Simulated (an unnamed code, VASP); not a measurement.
# TiO2 in two plane-wave programs, part 3 of 3

Wanted: the spread between two codes on one cell, functional and k mesh. The cell is taken from a series of runs on this material, whose earlier steps may have relaxed, scaled, displaced or heated it; both programs get it as it stands.

VASP 6.6.1 and the unnamed code.

So far: VASP: zone-centre phonons, PBE, pair 1; the unnamed code: zone-centre phonons, PBE, pair 1; Side by side; the unnamed code: zone-centre phonons, PBE, pair 2; VASP: zone-centre phonons, PBE, pair 2; Differences.

## 8. The unnamed code: zone-centre phonons, PBE, pair 3

Level of this step: the unnamed code beside VASP: Kohn-Sham DFT, plane waves, PBE (unnamed code).

Second derivatives magnify differences that forces hide, and they need a tight electronic threshold.

The cell is taken from a series of runs on this material, whose earlier steps may have relaxed, scaled, displaced or heated it; both programs get it as it stands.

Input file input.yaml:

```yaml
crystal:
  lattice:
    - [2.8816503617, 0.0, 0.0]
    - [-1.4408251808, 2.4706265939, 0.0]
    - [0.0, 0.0, 28.7]
  atoms:
    - { symbol: Ti, position: [0.3332879282, 0.6665758565, 0.3484320557] }
    - { symbol: O, position: [0.6666893692, 0.3333787384, 0.3877478032] }
    - { symbol: O, position: [0.6666893692, 0.3333787384, 0.3091163083] }
  periodic: [true, true, false]
kpoints:
  mp_grid: { grid: [12, 12, 1] }
hamiltonian:
  xc: pbe
  pseudopotentials: { kind: paw, paw: { folder: soft_1 } }
scf:
  occupations: { method: fixed }
output:
  eigenvalues: true
phonons:
  method: dfpt
```

Run with:

```console
$ dft run input.yaml --threads 4 --pin off --max-ram 16384MiB --backend cpu --events-out ev --progress --plain --runs-dir out
```

Numbers of over 12 decimals in the logs are rounded to 6 here.

The program printed:

```text
[...]
Crystal: 3 atoms, lattice volume = 204.329 Å³
Basis set: ecut = 420 eV, 4007 PW (Γ), exchange–correlation on 40×40×384 points (8 copies of the dense FFT grid, shifted against one another)
Bands: 16, of which v1, the nominal top of the filled ones, is band 12 counted from 1 (11 counted from 0)
Symmetry: 4 space group operations
[...]
k-point 2: bands = [... 8 lower, -11.1514, -10.6746, -10.5075, -8.6175, -6.1458, -4.4061, -4.3542, -4.0221]
  k-point 42: bands = [... 8 lower, -11.5515, -10.7787, -10.5289, -8.8057, -7.3219, -4.9712, -3.8577, -3.7593]
[...]
ASR residual: 6.880e-5 → 0.000e0 eV/Å²; symmetrization residual: 6.185e-6 eV/Å²
[...]
ASR residual per site (eV/Å²): 8.50e-6 3.84e-5 6.88e-5
  Γ frequencies (cm⁻¹): -292.42 -289.43 0.00 0.00 0.00 411.78 413.68 612.47 719.12
[...]
[key lines of the parts left out:]
SCF converged after 17 iterations
Free energy (F): -3636.964156 eV
Fermi energy:    -8.578783 eV
```

The job ended after 71 s (4 threads of Arm Neoverse N1, shared host; peak memory 0.84 GiB).

## 9. VASP: zone-centre phonons, PBE, pair 3

The same cell, functional and mesh now go to VASP, with its own data sets.

Input file INCAR:

```
SYSTEM = TiO2
PREC = Accurate
ENCUT = 600
EDIFF = 1E-08
NELM = 120
ISMEAR = 0
SIGMA = 0.01
LREAL = .FALSE.
ALGO = Normal
GGA = PE
NBANDS = 18
LASPH = .TRUE.
LORBIT = 11
LWAVE = .FALSE.
LCHARG = .FALSE.
ISIF = 2
IBRION = 8
GGA_COMPAT = .FALSE.
EFERMI = MIDGAP
NELMDL = -8
KPAR = 2
```

Input file POSCAR:

```
TiO2
1.0
    2.8816503617      0.0000000000      0.0000000000
   -1.4408251808      2.4706265939      0.0000000000
    0.0000000000      0.0000000000     28.7000000000
Ti O
1 2
Direct
    0.3332879282      0.6665758565      0.3484320557
    0.6666893692      0.3333787384      0.3877478032
    0.6666893692      0.3333787384      0.3091163083
```

Input file KPOINTS:

```
Automatic mesh
0
Gamma
12 12 1
0 0 0
```

The projector-augmented-wave data sets are Ti_sv and O (PBE family, release 64).

Run with:

```console
$ mpirun -np 2 vasp_std
```

The program printed:

```text
[... set-up lines as in an earlier step ...]
 entering main loop
       N       E                     dE             d eps       ncg     rms          rms(c)
DAV:   1     0.241053243123E+03    0.24105E+03   -0.12567E+04  1892   0.120E+03
DAV:   2     0.370086774048E+01   -0.23735E+03   -0.22921E+03  2170   0.305E+02
DAV:   3    -0.318525068709E+02   -0.35553E+02   -0.35404E+02  2370   0.123E+02
DAV:   4    -0.331867357511E+02   -0.13342E+01   -0.13326E+01  2144   0.231E+01
[...]
DAV:  29    -0.251368617205E+02   -0.29004E-07   -0.91811E-10  1028   0.397E-04    0.613E-05
DAV:  30    -0.251368617384E+02   -0.17834E-07   -0.32064E-10   968   0.212E-04    0.189E-05
DAV:  31    -0.251368617455E+02   -0.71700E-08    0.92860E-11  1006   0.772E-05
   1 F= -.25136862E+02 E0= -.25136862E+02  d E =0.000000E+00
 Linear response reoptimize wavefunctions to high precision
DAV:   1    -0.251368617504E+02   -0.48435E-08    0.16252E-10  1100   0.453E-05
DAV:   2    -0.251368617503E+02    0.40018E-10    0.19413E-10   992   0.175E-05
 Linear response DOF=           6
 Linear response progress:
[...]
RMM:  16    -0.357456052560E+00   -0.24635E-07   -0.10489E-07  4055   0.148E-04    0.486E-06
RMM:  17    -0.357456032142E+00    0.20418E-07    0.48762E-08  3952   0.881E-05    0.241E-06
RMM:  18    -0.357456028500E+00    0.36427E-08   -0.40956E-08  3990   0.523E-05    0.124E-06
 first order change of Fermi-energy   0.27370E+00
 force on displaced ion       2 direction 2 :  -0.000  -0.638  -0.228
 Linear response progress:
  Degree of freedom:   6/  6
       N       E                     dE             d eps       ncg     rms          rms(c)
RMM:   1    -0.426144866296E+00   -0.42614E+00    0.11838E-01  3356   0.387E+00
RMM:   2    -0.408127475910E+00    0.18017E-01   -0.15739E-02  2974   0.933E-01    0.289E-01
RMM:   3    -0.409087166938E+00   -0.95969E-03   -0.23173E-03  3066   0.305E-01    0.167E-01
RMM:   4    -0.409910060031E+00   -0.82289E-03   -0.15937E-03  2907   0.278E-01    0.146E-01
[...]
RMM:  22    -0.410022290722E+00    0.19392E-07    0.10362E-07  3739   0.419E-05    0.118E-05
RMM:  23    -0.410022255137E+00    0.35585E-07    0.61741E-08  3386   0.377E-05    0.927E-07
RMM:  24    -0.410022248034E+00    0.71032E-08    0.33836E-08  3672   0.184E-05    0.195E-06
 first order change of Fermi-energy  -0.20614E+01
 force on displaced ion       2 direction 3 :  -0.000  -0.168 -21.815
 Linear response finished
```

Parts of OUTCAR (step 9):

```text
  Total        0.4846569      0.9254125      0.0802924      0.0000000      0.0000000      0.0000000
  in kB        3.8002721      7.2563068      0.6295859      0.0000000      0.0000000      0.0000000
  external PRESSURE =       3.8953882 kB  Pullay stress =       0.0000000 kB

 POSITION                                       TOTAL-FORCE (eV/Angst)
 -----------------------------------------------------------------------------------
     -0.00000      1.64686     10.00000        -0.000000     -0.004410      0.000000
      1.44083      0.82365     11.12836         0.000000      0.002205      0.071732
      1.44083      0.82365      8.87164         0.000000      0.002205     -0.071732
 -----------------------------------------------------------------------------------
    total drift:                                0.000001      0.000025      0.000031

[... 1 part as in an earlier step ...]

[... 1 further part left out ...]
```

## 10. Comparison

Compared:

```
                                              quantity  unnamed   VASP  difference
optical mode 1 (imaginary, printed as negative) (cm⁻¹)  -292.4  -289.7        -2.7
optical mode 2 (imaginary, printed as negative) (cm⁻¹)  -289.4  -287.8        -1.7
                                 optical mode 3 (cm⁻¹)   411.8   417.0     -1.25 %
                                 optical mode 4 (cm⁻¹)   413.7   419.5     -1.38 %
                                 optical mode 5 (cm⁻¹)   612.5   611.2     +0.21 %
                                 optical mode 6 (cm⁻¹)   719.1   719.4     -0.04 %
```

Modes are paired by rising frequency, not by their patterns, so a pair may set unlike modes beside each other; they are those without the splitting of longitudinal modes. Where the cell holds vacuum, a pressure given here is an average over it and none of the material.

## 11. Summary of results

* r.m.s. difference of the optical zone-centre modes, each program's sorted by frequency (zone-centre phonons, PBE, pair 1): 3.8 cm⁻¹
* difference in optical mode 4 (zone-centre phonons, PBE, pair 1): -1.4 %
* r.m.s. difference of the optical zone-centre modes, each program's sorted by frequency (zone-centre phonons, PBE, pair 2): 3.6 cm⁻¹
* difference in optical mode 4 (zone-centre phonons, PBE, pair 2): -1.4 %
* r.m.s. difference of the optical zone-centre modes, each program's sorted by frequency (zone-centre phonons, PBE, pair 3): 3.5 cm⁻¹
* difference in optical mode 4 (zone-centre phonons, PBE, pair 3): -1.4 %

What this shows: The r.m.s. difference of the optical zone-centre modes, each program's sorted by frequency is 3.8 cm⁻¹ (zone-centre phonons, PBE, pair 1). Among the rows given in per cent, the largest difference of the zone-centre phonons, PBE, pair 1 pair is in optical mode 4, -1.4 %. Among the rows given in per cent, the largest difference of the zone-centre phonons, PBE, pair 2 pair is in optical mode 4, -1.4 %. Among the rows given in per cent, the largest difference of the zone-centre phonons, PBE, pair 3 pair is in optical mode 4, -1.4 %. How closely two codes agree says nothing of how well the functional describes the real material.

[Lines on the potential files, build, host, timing and source positions are cut from VASP's logs without a mark.]

[Logs are printed without paths, hosts, clocks, repeated set-up lines and the standing remarks that a program may print on its own settings, such as how far it seeks lower states.]

[Hosts, paths, dates, database ids (printed as entryN), source tags and the programs' standing remarks are cut or masked in the printed files.]

[VASP runs that did not converge can be left out without a line of their own.]
